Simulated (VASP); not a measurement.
All values below come from PBEsol GGA, VASP's PBE PAW potentials (set 64) (plane waves; VASP).

A VASP calculation is set up with these files.

**POSCAR**
```
HgS
1
   -0.0000000000     2.9387265946     2.9387265946
    2.9387265946     0.0000000000     2.9387265946
    2.9387265946     2.9387265946     0.0000000000
Hg S
1 1
Direct
  0.0000000000   0.0000000000   0.0000000000
  0.2500000000   0.2500000000   0.2500000000
```

KPOINTS:
```
K-points
0
G
10 10 10
```

**INCAR**
```
ALGO = Normal
EDIFF = 1E-6
EDIFFG = -0.01
ENCUT = 400
GGA = PS
IBRION = 2
ISIF = 3
ISMEAR = 1
LASPH = .TRUE.
LCHARG = .FALSE.
LMAXMIX = 6
LREAL = .FALSE.
LWAVE = .FALSE.
NELM = 100
NSW = 60
PREC = Accurate
SIGMA = 0.1
SYSTEM = HgS
```

POTCAR, in this order: Hg S (PBE.64 set). Program: vasp_std.

Output of the run:

File OSZICAR:
```
       N       E                     dE             d eps       ncg     rms          rms(c)
DAV:   1     0.957202912725E+02    0.95720E+02   -0.77366E+03  1254   0.101E+03
DAV:   2    -0.165900256508E+01   -0.97379E+02   -0.92900E+02  1387   0.260E+02
DAV:   3    -0.565863283768E+01   -0.39996E+01   -0.39542E+01  1472   0.541E+01
DAV:   4    -0.568954570967E+01   -0.30913E-01   -0.30906E-01  1367   0.491E+00
DAV:   5    -0.568998872626E+01   -0.44302E-03   -0.44301E-03  1477   0.577E-01    0.106E+01
DAV:   6    -0.529240345647E+01    0.39759E+00   -0.86467E-01  1818   0.149E+01    0.798E+00
DAV:   7    -0.528158749960E+01    0.10816E-01   -0.16326E-01  1262   0.345E+00    0.346E+00
DAV:   8    -0.527809073022E+01    0.34968E-02   -0.20444E-02  1347   0.210E+00    0.245E-01
DAV:   9    -0.527770544396E+01    0.38529E-03   -0.24073E-03  1412   0.841E-01    0.667E-02
DAV:  10    -0.527772271673E+01   -0.17273E-04   -0.19404E-04  1312   0.146E-01    0.633E-02
DAV:  11    -0.527772485847E+01   -0.21417E-05   -0.75702E-06  1467   0.227E-02    0.541E-02
DAV:  12    -0.527773136699E+01   -0.65085E-05   -0.15847E-05  1247   0.525E-02    0.256E-02
DAV:  13    -0.527773046586E+01    0.90113E-06   -0.53921E-06  1387   0.177E-02
   1 F= -.52777305E+01 E0= -.52777979E+01  d E =-.527773E+01
       N       E                     dE             d eps       ncg     rms          rms(c)
DAV:   1    -0.528600549332E+01   -0.82741E-02   -0.16586E-01  1247   0.539E+00    0.698E-01
DAV:   2    -0.527882744647E+01    0.71780E-02   -0.16842E-02  1307   0.208E+00    0.269E-01
DAV:   3    -0.527805115192E+01    0.77629E-03   -0.23112E-03  1317   0.556E-01    0.255E-01
DAV:   4    -0.527797573928E+01    0.75413E-04   -0.15702E-04  1277   0.136E-01    0.336E-02
DAV:   5    -0.527796344691E+01    0.12292E-04   -0.52486E-05  1502   0.120E-01    0.134E-02
DAV:   6    -0.527796317071E+01    0.27619E-06   -0.60075E-06  1232   0.325E-02
   2 F= -.52779632E+01 E0= -.52780301E+01  d E =-.232705E-03
       N       E                     dE             d eps       ncg     rms          rms(c)
DAV:   1    -0.527854734808E+01   -0.58390E-03   -0.11085E-02  1237   0.139E+00    0.180E-01
DAV:   2    -0.527805137937E+01    0.49597E-03   -0.11658E-03  1307   0.552E-01    0.692E-02
DAV:   3    -0.527799993426E+01    0.51445E-04   -0.16034E-04  1307   0.145E-01    0.649E-02
DAV:   4    -0.527799758687E+01    0.23474E-05   -0.10800E-05  1287   0.372E-02    0.793E-03
DAV:   5    -0.527799743297E+01    0.15389E-06   -0.36299E-06  1012   0.318E-02
   3 F= -.52779974E+01 E0= -.52780645E+01  d E =-.266967E-03
```

File OUTCAR:
```
------------------------ aborting loop because EDIFF is reached ----------------------------------------
  FORCE on cell =-STRESS in cart. coord.  units (eV):
  Direction    XX          YY          ZZ          XY          YZ          ZX
  --------------------------------------------------------------------------------------
  Total        0.0050891      0.0050891      0.0050891     -0.0000000      0.0000000     -0.0000000
  in kB        0.1597928      0.1597928      0.1597928     -0.0000000      0.0000000     -0.0000000
  external PRESSURE =       0.1597928 kB  Pullay stress =       0.0000000 kB
  volume of cell :       51.03
      direct lattice vectors                 reciprocal lattice vectors
     0.000000000  2.943895955  2.943895955    -0.169842959  0.169842959  0.169842959
     2.943895955  0.000000000  2.943895955     0.169842959 -0.169842959  0.169842959
     2.943895955  2.943895955  0.000000000     0.169842959  0.169842959 -0.169842959
  FREE ENERGIE OF THE ION-ELECTRON SYSTEM (eV)
  ---------------------------------------------------
  free  energy   TOTEN  =        -5.2779974330 eV

  energy  without entropy=       -5.2781985212  energy(sigma->0) =       -5.27806446

 reached required accuracy - stopping structural energy minimisation
```
(Selected blocks of OUTCAR.)

CONTCAR:
```
HgS
   1.00000000000000
     0.0000000000000000    2.9438959545627021    2.9438959545627021
     2.9438959545627021    0.0000000000000000    2.9438959545627021
     2.9438959545627021    2.9438959545627021    0.0000000000000000
  Hg              S
     1     1
Direct
     0.0000000000000000    0.0000000000000000    0.0000000000000000
     0.2500000000000000    0.2500000000000000    0.2500000000000000
```

The structure was generated: HgS was put into the zinc blende type (F-43m), which need not be its known phase. This run relaxes it. Symmetry was kept, so distortions that lower it aren't found. The start is the result of an earlier pass.
